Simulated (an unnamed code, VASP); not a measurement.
# Cross-check of Hf8N (N/Hf(0001)) between VASP and the unnamed code

Wanted: the spread between two codes on one cell, functional and k mesh. The structure shown is the end of the unnamed-code relaxation below.

Main program and level: unnamed code; plane waves, with VASP 6.6.1 beside it; single point at PBE.

## Step 1: Set-up

The cell holds 18 atoms: 16 Hf and 2 N. Its edges and angles: a = 6.400 Å, b = 6.400 Å, c = 27.284 Å, α = 90.0°, β = 90.0°, γ = 60.0°. Vacuum lies along c.

## Step 2: unnamed code: relaxation, PBE

The unnamed code runs on its default PAW (the set named soft_2) files.

This run makes the geometry at which the two programs are then compared.

File input.yaml:

```yaml
crystal:
  lattice:
    - [6.4, 0.0, 0.0]
    - [3.2, 5.5425625842, 0.0]
    - [0.0, 0.0, 27.2842316575]
  atoms:
    - { symbol: Hf, position: [0.3333333333, 0.3333333333, 0.3298608556] }
    - { symbol: Hf, position: [0.0, 0.0, 0.4226323887] }
    - { symbol: Hf, position: [0.3333333333, 0.3333333333, 0.5193772081] }
    - { symbol: Hf, position: [0.0, 0.0, 0.6065853916] }
    - { symbol: Hf, position: [0.3333333333, 0.8333333333, 0.3298608556] }
    - { symbol: Hf, position: [0.0, 0.5, 0.4226323887] }
    - { symbol: Hf, position: [0.3333333333, 0.8333333333, 0.5193772081] }
    - { symbol: Hf, position: [0.0, 0.5, 0.6065853916] }
    - { symbol: Hf, position: [0.8333333333, 0.3333333333, 0.3298608556] }
    - { symbol: Hf, position: [0.5, 0.0, 0.4226323887] }
    - { symbol: Hf, position: [0.8333333333, 0.3333333333, 0.5193772081] }
    - { symbol: Hf, position: [0.5, 0.0, 0.6065853916] }
    - { symbol: Hf, position: [0.8333333333, 0.8333333333, 0.3298608556] }
    - { symbol: Hf, position: [0.5, 0.5, 0.4226323887] }
    - { symbol: Hf, position: [0.8333333333, 0.8333333333, 0.5193772081] }
    - { symbol: Hf, position: [0.5, 0.5, 0.6065853916] }
    - { symbol: "N", position: [0.1666666667, 0.1666666667, 0.6701391444] }
    - { symbol: "N", position: [0.6666666667, 0.1666666667, 0.6701391444] }
kpoints:
  mp_grid: { grid: [6, 6, 1] }
hamiltonian:
  xc: pbe
scf:
  occupations: { method: fermi_dirac, width: 0.1 }
  convergence: { dr2_threshold: 1.0e-08 }
efield:
  axis: 3
  dipole_correction: true
  ramp_position: 0.97
  ramp_width: 0.06
relax:
  f_tol: 0.02
  max_steps: 60
  constraints: [{ sites: [0, 1, 4, 5, 8, 9, 12, 13] }]
output:
  dos: { projected: true, e_range: [-8, 4] }
  write_potential: true
  write_density: true
  volumetric_format: npy
  elf: true
```

The run is started by

```console
$ dft run input.yaml --threads 4 --pin off --max-ram 16384MiB --backend cpu --events-out ev --progress --plain --runs-dir out
```

Numbers of over 12 decimals in the logs are rounded to 6 here.

Log:

```text
Engine: dft, aarch64-unknown-linux-gnu
Pseudopotentials: kind: paw
Pseudopotential: Hf, paw, valence charge 26, recommended cutoff 420 eV (normal), Hf.paw
Pseudopotential: N, paw, valence charge 5, recommended cutoff 420 eV (normal), N.paw
Functional definition: PBE
  parameter kappa = 0.804
  parameter beta = 0.066725
  exchange = pbe_x(kappa = kappa, mu = beta*pi^2/3)
  correlation = pbe_c(beta = beta)
Crystal: 18 atoms, lattice volume = 967.837 Å³
Basis set: ecut = 420 eV, 18967 PW (Γ), exchange–correlation on 90×90×384 points (8 copies of the dense FFT grid, shifted against one another)
Bands: 256, of which v1, the nominal top of the filled ones, is band 213 counted from 1 (212 counted from 0)
Symmetry: 4 space group operations
Space group: Pm (ITA 6), of the structure as read, at distance tolerance 9.9e-5 Å
k-points: 13 of 36 (time reversal used)
Non-local potential: Hf, projectors of the file, l = 0: 3, l = 1: 2, l = 2: 2, l = 3: 3
Non-local potential: N, projectors of the file, l = 0: 2, l = 1: 2, l = 2: 1
PAW form: soft (Blöchl's): semilocal exchange-correlation on the pseudo side does not see the compensation charge
PAW one-centre angular grid: Hf, 590 points (default); XC on 64 Gauss nodes
PAW one-centre angular grid: N, 110 points (default); XC on 64 Gauss nodes
Initial density: superposition of atomic densities (neutral atoms: chi_scale 0, normalization atom), corrected by the library's trained network
Initial wavefunctions: pseudopotential atomic-orbital guess
Functional: x = pbe(κ = 0.804, μ = 0.219515), c = pbe(β = 0.066725)
SCF iter   1: F=—  HF=-252300.652293 eV  |F-HF|=—  |Δ(HF+E_count)|=         —  Δρ=6.96e-3  dr2=8.09e0  ethr=1.77e-3  p=-0.484 e·Å  D=-9.05e-2 V/Å  ΔV_dip=2.47 eV  dr2_dipole=5.98e-1  V_vac-E_F(+/−)=6.92/4.45 eV  ⟨swp⟩=6.0  Hψ=10971  notcnv=0  defer=34
efield: sawtooth ramp at fractional position 0.9700 (set: `efield.ramp_position`, or a place that a band, a saddle search or an elastic batch's reference lends), width 0.0600; the density the first Hamiltonian is built on has a dipole p = -0.484 e·Å; the dipole correction subtracts the counter field D = -9.05e-2 V/Å, which shifts the + side's vacuum level by +2.47 eV against the − side's; the planar-averaged density in the ramp window peaks in size at 2.5e-5 e/Å³
preconditioner: auto → LDOS  [metal: Δε(μ)=0.006 eV  Ē_g=16.754 eV  σ=0.100 eV  W_gap=0.02  n_scr=242 (ndim 8)  ℏωp=23.7 eV  f_vac=0.568  D(μ)=24.63/eV (n_scr^D=150)  β→1.0]
SCF iter   2: F=—  HF=-252300.461191 eV  |F-HF|=—  |Δ(HF+E_count)|=   1.91e-1  Δρ=2.34e-3  dr2=2.90e-1  ethr=1.77e-3  p=-0.473 e·Å  D=-8.85e-2 V/Å  ΔV_dip=2.41 eV  dr2_dipole=1.31e-1  V_vac-E_F(+/−)=6.75/4.34 eV  ⟨swp⟩=2.0  Hψ=4390  notcnv=0  defer=101
SCF iter   3: F=—  HF=-252300.445349 eV  |F-HF|=—  |Δ(HF+E_count)|=   1.58e-2  Δρ=9.24e-4  dr2=4.16e-2  ethr=6.80e-5  p=-0.463 e·Å  D=-8.66e-2 V/Å  ΔV_dip=2.36 eV  dr2_dipole=2.11e-3  V_vac-E_F(+/−)=6.74/4.37 eV  ⟨swp⟩=2.0  Hψ=6204  notcnv=0  defer=101
SCF iter   4: F=—  HF=-252300.443717 eV  |F-HF|=—  |Δ(HF+E_count)|=   1.63e-3  Δρ=2.89e-4  dr2=2.47e-3  ethr=9.77e-6  p=-0.458 e·Å  D=-8.57e-2 V/Å  ΔV_dip=2.34 eV  dr2_dipole=7.30e-5  V_vac-E_F(+/−)=6.70/4.36 eV  ⟨swp⟩=2.0  Hψ=5790  notcnv=0  defer=101
SCF iter   5: F=—  HF=-252300.443617 eV  |F-HF|=—  |Δ(HF+E_count)|=   1.01e-4  Δρ=9.55e-5  dr2=1.92e-4  ethr=5.80e-7  p=-0.455 e·Å  D=-8.51e-2 V/Å  ΔV_dip=2.32 eV  dr2_dipole=2.28e-6  V_vac-E_F(+/−)=6.69/4.36 eV  ⟨swp⟩=2.0  Hψ=5804  notcnv=0  defer=101
SCF iter   6: F=—  HF=-252300.443618 eV  |F-HF|=—  |Δ(HF+E_count)|=   1.18e-6  Δρ=4.20e-5  dr2=3.17e-5  ethr=4.50e-8  p=-0.454 e·Å  D=-8.48e-2 V/Å  ΔV_dip=2.31 eV  dr2_dipole=8.76e-7  V_vac-E_F(+/−)=6.68/4.37 eV  ⟨swp⟩=3.0  Hψ=6763  notcnv=0  defer=101
SCF iter   7: F=—  HF=-252300.443561 eV  |F-HF|=—  |Δ(HF+E_count)|=   5.66e-5  Δρ=1.66e-5  dr2=1.25e-5  ethr=7.45e-9  p=-0.453 e·Å  D=-8.47e-2 V/Å  ΔV_dip=2.31 eV  dr2_dipole=1.96e-6  V_vac-E_F(+/−)=6.68/4.37 eV  ⟨swp⟩=2.5  Hψ=6212  notcnv=0  defer=101
SCF iter   8: F=—  HF=-252300.443564 eV  |F-HF|=—  |Δ(HF+E_count)|=   2.48e-6  Δρ=7.33e-6  dr2=1.88e-6  ethr=2.92e-9  p=-0.452 e·Å  D=-8.46e-2 V/Å  ΔV_dip=2.31 eV  dr2_dipole=2.71e-7  V_vac-E_F(+/−)=6.67/4.37 eV  ⟨swp⟩=2.0  Hψ=5014  notcnv=0  defer=101
SCF iter   9: F=—  HF=-252300.443565 eV  |F-HF|=—  |Δ(HF+E_count)|=   7.59e-7  Δρ=2.22e-6  dr2=1.59e-7  ethr=4.41e-10  p=-0.452 e·Å  D=-8.46e-2 V/Å  ΔV_dip=2.31 eV  dr2_dipole=2.21e-8  V_vac-E_F(+/−)=6.67/4.37 eV  ⟨swp⟩=2.2  Hψ=5546  notcnv=0  defer=101
SCF iter  10: F=—  HF=-252300.443565 eV  |F-HF|=—  |Δ(HF+E_count)|=   1.75e-7  Δρ=1.03e-6  dr2=2.22e-8  ethr=3.74e-11  p=-0.452 e·Å  D=-8.45e-2 V/Å  ΔV_dip=2.31 eV  dr2_dipole=1.71e-10  V_vac-E_F(+/−)=6.67/4.37 eV  ⟨swp⟩=2.2  Hψ=5742  notcnv=0  defer=101
[...]
k-point 2: bands = [... 209 lower, 4.4373, 4.4733, 4.6621, 4.6828, 4.7237, 4.8383, 5.0372, 5.0412, ... 39 higher]
  k-point 12: bands = [... 209 lower, 4.2490, 4.3037, 4.4331, 4.5670, 4.6436, 4.6497, 4.8073, 4.9022, ... 39 higher]
--- Relaxed structure (8 steps of the walk, 8 accepted, 0 SCFs on fresh bases) ---
  F+E_penalty+E_count = -252307.64332989 eV   max|allowed force component| = 1.520e-3 eV/Å
  atoms:
    - { symbol: Hf, position: [0.333333, 0.333333, 0.3298608556] }
    - { symbol: Hf, position: [-4.895775143276421e-17, 0.0, 0.4226323887] }
    - { symbol: Hf, position: [0.335476, 0.329048, 0.516170] }
    - { symbol: Hf, position: [0.000914445, -0.00182889, 0.618535] }
    - { symbol: Hf, position: [0.33333333335, 0.8333333333, 0.3298608556] }
    - { symbol: Hf, position: [0.0, 0.500000, 0.4226323887] }
    - { symbol: Hf, position: [0.333163, 0.833674, 0.517299] }
    - { symbol: Hf, position: [0.00771105, 0.484578, 0.607105] }
    - { symbol: Hf, position: [0.833333, 0.333333, 0.3298608556] }
    - { symbol: Hf, position: [0.500000, 0.0, 0.4226323887] }
    - { symbol: Hf, position: [0.835476, 0.329048, 0.516170] }
    - { symbol: Hf, position: [0.500914, -0.00182889, 0.618535] }
    - { symbol: Hf, position: [0.833333, 0.8333333333, 0.3298608556] }
    - { symbol: Hf, position: [0.5, 0.500000, 0.4226323887] }
    - { symbol: Hf, position: [0.833163, 0.833674, 0.517299] }
    - { symbol: Hf, position: [0.507711, 0.484578, 0.607105] }
    - { symbol: N, position: [0.162076, 0.175849, 0.645468] }
    - { symbol: N, position: [0.662076, 0.175849, 0.645468] }
```

It took 20 min on 4 threads of Arm Neoverse V1, shared host; peak memory 6.3 GiB.

Reading the cycles: dr2 is the Hartree energy of the density residual (eV), the measure of convergence; HF is the Harris–Foulkes estimate of the energy, which meets the free energy F at convergence.

(Part 1 of 2 ends here.)

[Lines on the potential files, build, host, timing and source positions are cut from VASP's logs without a mark.]

[Logs are printed without paths, hosts, clocks, repeated set-up lines and the standing remarks that a program may print on its own settings, such as how far it seeks lower states.]

[Hosts, paths, dates, database ids (printed as entryN), source tags and the programs' standing remarks are cut or masked in the printed files.]
